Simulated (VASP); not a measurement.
# HfIr3 (Pm-3m) in VASP: a series of runs, part 2 of 2

VASP 6.6.1. Earlier steps stand in the parts before.

**5. Single point, PBEsol (15.41 Å³/atom)**

This run uses another cell than the first one, of 15.41 Å³/atom.

INCAR

```
SYSTEM = HfIr3
ALGO = Normal ; EDIFF = 1E-6
ENCUT = 520 ; GGA = PS
ISIF = 2 ; ISMEAR = 0
LASPH = .TRUE. ; LCHARG = .FALSE.
LREAL = .FALSE. ; LWAVE = .FALSE.
NBANDS = 26 ; NELM = 100
PREC = Accurate ; SIGMA = 0.05
```

KPOINTS

```
k-points
0
G
  8 8 8
  0 0 0
```

POSCAR

```
HfIr3
1.0
    3.9499053759      0.0000000000      0.0000000000
    0.0000000000      3.9499053759      0.0000000000
    0.0000000000      0.0000000000      3.9499053759
Hf Ir
1 3
Direct
    0.0000000000      0.0000000000      0.0000000000
    0.0000000000      0.5000000000      0.5000000000
    0.5000000000      0.5000000000      0.0000000000
    0.5000000000      0.0000000000      0.5000000000
```

Potentials or basis: VASP PAW PBE potentials, release 64 (Hf_pv, Ir).

Run with:

```sh
cat potpaw_PBE.64/Hf_pv/POTCAR potpaw_PBE.64/Ir/POTCAR > POTCAR
mpirun -np 1 vasp_std > vasp.out
```

OUTCAR:

```text
SYSTEM = HfIr3
   EDIFF = 1E-6
   ENCUT = 520
   GGA = PS
   ISIF = 2
   ISMEAR = 0
   LASPH = .TRUE.
   LREAL = .FALSE.
   NELM = 100
   PREC = Accurate

 ion  position               nearest neighbor table
   1  0.000  0.000  0.000-   2 2.79   3 2.79   4 2.79   2 2.79   4 2.79   2 2.79   3 2.79   2 2.79
                             3 2.79   4 2.79   4 2.79   3 2.79
   2  0.000  0.500  0.500-   1 2.79   3 2.79   4 2.79   1 2.79   3 2.79   1 2.79   4 2.79   1 2.79
                             3 2.79   4 2.79   3 2.79   4 2.79
   3  0.500  0.500  0.000-   1 2.79   2 2.79   4 2.79   2 2.79   4 2.79   1 2.79   4 2.79   4 2.79
                             1 2.79   2 2.79   2 2.79   1 2.79
   4  0.500  0.000  0.500-   1 2.79   2 2.79   3 2.79   1 2.79   3 2.79   2 2.79   3 2.79   3 2.79
                             1 2.79   2 2.79   1 2.79   2 2.79

  LATTYP: Found a simple cubic cell.
 ALAT       =     3.9499053759

  Lattice vectors:

 A1 = (   3.9499053759,   0.0000000000,   0.0000000000)
 A2 = (   0.0000000000,   3.9499053759,   0.0000000000)
 A3 = (   0.0000000000,   0.0000000000,   3.9499053759)

Analysis of symmetry for initial positions (statically):
=====================================================================
 Subroutine PRICEL returns:
 Original cell was already a primitive cell.

 Routine SETGRP: Setting up the symmetry group for a
 simple cubic supercell.

 Subroutine GETGRP returns: Found 48 space group operations
 (whereof 48 operations were pure point group operations)
 out of a pool of 48 trial point group operations.

The static configuration has the point symmetry O_h .

Analysis of symmetry for dynamics (positions and initial velocities):
=====================================================================
 Subroutine PRICEL returns:
 Original cell was already a primitive cell.

 Routine SETGRP: Setting up the symmetry group for a
 simple cubic supercell.

 Subroutine GETGRP returns: Found 48 space group operations
 (whereof 48 operations were pure point group operations)
 out of a pool of 48 trial point group operations.

The dynamic configuration has the point symmetry O_h .

 Subroutine INISYM returns: Found 48 space group operations
 (whereof 48 operations are pure point group operations),
 and found     1 'primitive' translations

----------------------------------------------------------------------------------------

                                     Primitive cell

  volume of cell :      61.6254

  direct lattice vectors                    reciprocal lattice vectors
     3.949905376  0.000000000  0.000000000     0.253170622  0.000000000  0.000000000
     0.000000000  3.949905376  0.000000000     0.000000000  0.253170622  0.000000000
     0.000000000  0.000000000  3.949905376     0.000000000  0.000000000  0.253170622

  length of vectors
     3.949905376  3.949905376  3.949905376     0.253170622  0.253170622  0.253170622

  position of ions in fractional coordinates (direct lattice)
     0.000000000  0.000000000  0.000000000
     0.000000000  0.500000000  0.500000000
     0.500000000  0.500000000  0.000000000
     0.500000000  0.000000000  0.500000000

[... 29 lines left out ...]
 ===========================================

 Found     35 irreducible k-points:

 Following reciprocal coordinates:
            Coordinates               Weight
  0.000000  0.000000  0.000000      1.000000
  0.125000  0.000000  0.000000      6.000000
  0.250000  0.000000  0.000000      6.000000
  0.375000  0.000000  0.000000      6.000000
  0.500000  0.000000  0.000000      3.000000
  0.125000  0.125000  0.000000     12.000000
[... 16 lines left out ...]
  0.375000  0.375000  0.125000     24.000000
  0.500000  0.375000  0.125000     24.000000
 [... further k-points ...]
   k-points           NKPTS =     35   k-points in BZ     NKDIM =     35   number of bands    NBANDS=     26
   number of dos      NEDOS =    301   number of ions     NIONS =      4
   total plane-waves  NPLWV =  27000
   dimension x,y,z NGX =    30 NGY =   30 NGZ =   30
   dimension x,y,z NGXF=    60 NGYF=   60 NGZF=   60
   ions per type =               1   3
   NGX,Y,Z   is equivalent  to a cutoff of  12.63, 12.63, 12.63 a.u.
   NGXF,Y,Z  is equivalent  to a cutoff of  25.25, 25.25, 25.25 a.u.
 SYSTEM =  HfIr3
   PREC   = accura    normal or accurate (medium, high low for compatibility)
   ISTART =      0    job   : 0-new  1-cont  2-samecut
   ICHARG =      2    charge: 1-file 2-atom 10-const
   ISPIN  =      1    spin polarized calculation?
   LNONCOLLINEAR =      F non collinear calculations
   LSORBIT =      F    spin-orbit coupling
   LASPH  =      T    aspherical Exc in radial PAW
   ENCUT  =  520.0 eV  38.22 Ry    6.18 a.u.   7.34  7.34  7.34*2*pi/ulx,y,z
   NELM   =    100;   NELMIN=  2; NELMDL= -5     # of ELM steps
   EDIFF  = 0.1E-05   stopping-criterion for ELM
   LREAL  =      F    real-space projection
   EDIFFG = 0.1E-04   stopping-criterion for IOM
   NSW    =      0    number of steps for IOM
   IBRION =     -1    ionic relax: 0-MD 1-quasi-New 2-CG
   NFREE  =      0    steps in history (QN), initial steepest desc. (CG)
   ISIF   =      2    stress and relaxation
   ISYM   =      2    0-nonsym 1-usesym 2-fastsym
   POTIM  = 0.5000    time-step for ionic-motion
   TEBEG  =    0.0;   TEEND  =   0.0 temperature during run
   PSTRESS=    0.0 pullay stress
   NELECT =      37.0000    total number of electrons
   NUPDOWN=      -1.0000    fix difference up-down
   EMIN   =  10.00;   EMAX   =-10.00  energy-range for DOS
   EFERMI =   0.00;   METHOD = LEGACY
   ISMEAR =     0;   SIGMA  =   0.05  broadening in eV -4-tet -1-fermi 0-gaus
   EFERMI_NEDOS =   21; number of points for ismear=-14 and -15
   IALGO  =     38    algorithm
   IMIX   =      4    mixing-type and parameters
     AMIX     =   0.40;   BMIX     =  1.00
     AMIX_MAG =   1.60;   BMIX_MAG =  1.00
  volume/ion in A,a.u.               =      15.41       103.97
  Fermi-wavevector in a.u.,A,eV,Ry     =   1.381090  2.609882 25.951891  1.907410
  Thomas-Fermi vector in A             =   2.505907
   LORBIT       =      0    0 simple, 1 ext, 2 COOP (PROOUT), +10 PAW based schemes
   GGA     = PS    functional components
   LHFCALC =     F    Hartree Fock is set to
   AEXX    =    0.0000 exact exchange contribution
   IVDW    =     0    specifies the selected vdW correction
   LEPSILON=     F    determine dielectric tensor
   LRPA    =     F    only Hartree local field effects (RPA)
 non-spin polarized calculation
 Gauss-broadening in eV      SIGMA  =   0.05
  energy-cutoff  :      520.00
  volume of cell :       61.63
 maximum number of plane-waves:      1682
 NGX is ok and might be reduce to    30
   NGX = 15   NGY = 15   NGZ = 15

 number of electron      37.0000000 magnetization

 Free energy of the ion-electron system (eV)
  ---------------------------------------------------
  ext. energy  EPLUGINS =         0.00000000
  ---------------------------------------------------
  free energy    TOTEN  =       -43.18876865 eV

  energy without entropy =      -43.18391152  energy(sigma->0) =      -43.18634009

 E-fermi :   8.0599     XC(G=0): -13.5003

 val. band max:        8.0455476649   @ k =   0.3750   0.2500   0.0000
 cond. band min:       8.0684086408   @ k =   0.5000   0.1250   0.0000
 fundamental gap:      0.0228609759
 Fermi energy:         8.0599258659

 k-point     1 :       0.0000    0.0000    0.0000
  band No.  band energies     occupation
      1     -21.8018      2.00000
      2     -21.8018      2.00000
      3     -21.8018      2.00000
      4      -1.3884      2.00000
      5       1.8199      2.00000
      6       1.8396      2.00000
[... 685 lines left out ...]
     25      12.2484      0.00000
     26      14.8360      0.00000

 [... further k-points ...]

------------------------ aborting loop because EDIFF is reached ----------------------------------------

  FORCE on cell =-STRESS in cart. coord.  units (eV):
  Direction    XX          YY          ZZ          XY          YZ          ZX
  --------------------------------------------------------------------------------------
  -------------------------------------------------------------------------------------
  Total       -2.4673237     -2.4673237     -2.4673237     -0.0000000      0.0000000     -0.0000000
  in kB      -64.1470431    -64.1470431    -64.1470431     -0.0000000      0.0000000     -0.0000000
  external PRESSURE =     -64.1470431 kB  Pullay stress =       0.0000000 kB

 VOLUME and BASIS-vectors are now :
 -----------------------------------------------------------------------------
  energy-cutoff  :      520.00
  volume of cell :       61.63
      direct lattice vectors                 reciprocal lattice vectors
     3.949905376  0.000000000  0.000000000     0.253170622  0.000000000  0.000000000
     0.000000000  3.949905376  0.000000000     0.000000000  0.253170622  0.000000000
     0.000000000  0.000000000  3.949905376     0.000000000  0.000000000  0.253170622

 POSITION                                       TOTAL-FORCE (eV/Angst)
 -----------------------------------------------------------------------------------
      0.00000      0.00000      0.00000         0.000000      0.000000      0.000000
      0.00000      1.97495      1.97495         0.000000      0.000000      0.000000
      1.97495      1.97495      0.00000         0.000000      0.000000      0.000000
      1.97495      0.00000      1.97495         0.000000      0.000000      0.000000
 -----------------------------------------------------------------------------------
    total drift:                                0.000000      0.000000     -0.000000

  FREE ENERGIE OF THE ION-ELECTRON SYSTEM (eV)
  ---------------------------------------------------
  free  energy   TOTEN  =       -43.1887686497 eV

  energy  without entropy=      -43.1839115223  energy(sigma->0) =      -43.18634009
```

OSZICAR:

```text
N       E                     dE             d eps       ncg     rms          rms(c)
DAV:   1     0.325242222733E+03    0.32524E+03   -0.17126E+04  1820   0.139E+03
DAV:   2    -0.250914191550E+02   -0.35033E+03   -0.33464E+03  1830   0.431E+02
DAV:   3    -0.450379371353E+02   -0.19947E+02   -0.18955E+02  2314   0.944E+01
DAV:   4    -0.456954209737E+02   -0.65748E+00   -0.65189E+00  2190   0.171E+01
DAV:   5    -0.457112356786E+02   -0.15815E-01   -0.15795E-01  2308   0.249E+00    0.737E+01
DAV:   6    -0.436604709239E+02    0.20508E+01   -0.61628E+00  2460   0.213E+01    0.329E+01
DAV:   7    -0.432794325900E+02    0.38104E+00   -0.14439E+00  2410   0.668E+00    0.161E+01
DAV:   8    -0.431981094975E+02    0.81323E-01   -0.49186E-01  2354   0.610E+00    0.303E+00
DAV:   9    -0.431895802310E+02    0.85293E-02   -0.37533E-02  2188   0.179E+00    0.134E+00
DAV:  10    -0.431887825047E+02    0.79773E-03   -0.36794E-03  2184   0.315E-01    0.289E-01
DAV:  11    -0.431887732009E+02    0.93038E-05   -0.22841E-04  2228   0.108E-01    0.931E-02
DAV:  12    -0.431887692254E+02    0.39755E-05   -0.21021E-05  2304   0.317E-02    0.936E-03
DAV:  13    -0.431887686497E+02    0.57571E-06   -0.23422E-06  1650   0.123E-02
   1 F= -.43188769E+02 E0= -.43186340E+02  d E =-.485713E-02
```

stdout:

```text
POSCAR found type information on POSCAR HfIr
 POSCAR found :  2 types and       4 ions
 scaLAPACK will be used
 -----------------------------------------------------------------------------
|                                                                             |
|                                                                             |
|     You enforced a specific xc type in the INCAR file but a different       |
|     I HOPE YOU KNOW WHAT YOU ARE DOING!                                     |
|                                                                             |
 -----------------------------------------------------------------------------

 LDA part: xc-table for (Slater+PW92), standard interpolation
 POSCAR, INCAR and KPOINTS ok, starting setup
 FFT: planning ... GRIDC
 FFT: planning ... GRID_SOFT
 FFT: planning ... GRID
 WAVECAR not read
 entering main loop
```

Run time: 30 s. Hardware: 1 thread of Intel Xeon Platinum 8559C (Emerald Rapids), shared host; peak memory 0.2 GiB.

What came out:

| Item | Value |
| --- | --- |
| Free energy | -43.1888 eV |
| Pressure | -6.4 GPa |
| Band gap on the k mesh | zero (an odd number of electrons rules out a gap without spin polarisation) |

Caveat: the cell stands under tension; the PAW data sets were made with another functional, which shifts forces and pressure a little; spin-orbit coupling is left out, which moves the levels of the heavy elements.

**6. Overview**

```csv
cell,gap on the mesh (eV),pressure (GPa)
"a = 3.871 Å, 4 atoms",none,13.2
"a = 3.909 Å, 4 atoms",none,3.1
"a = 3.898 Å, 4 atoms",none,5.9
"a = 3.950 Å, 4 atoms",none,-6.4
```

Alike in all rows: task single point; level PBEsol; potentials or basis VASP PAW PBE potentials, release 64 (Hf_pv, Ir); no spin polarisation; k mesh 8 × 8 × 8; cutoff (eV) 520; smearing gaussian 0.05 eV.

Caveats: the PAW data sets were made with another functional, which shifts forces and pressure a little; spin-orbit coupling is left out, which moves the levels of the heavy elements; the cell stands under pressure (at least some runs); the cell stands under tension (at least some runs).

Absolute energies hang on the potentials; compare differences alone.

The gap in the log of VASP goes by the Fermi energy; the results here count the filled bands.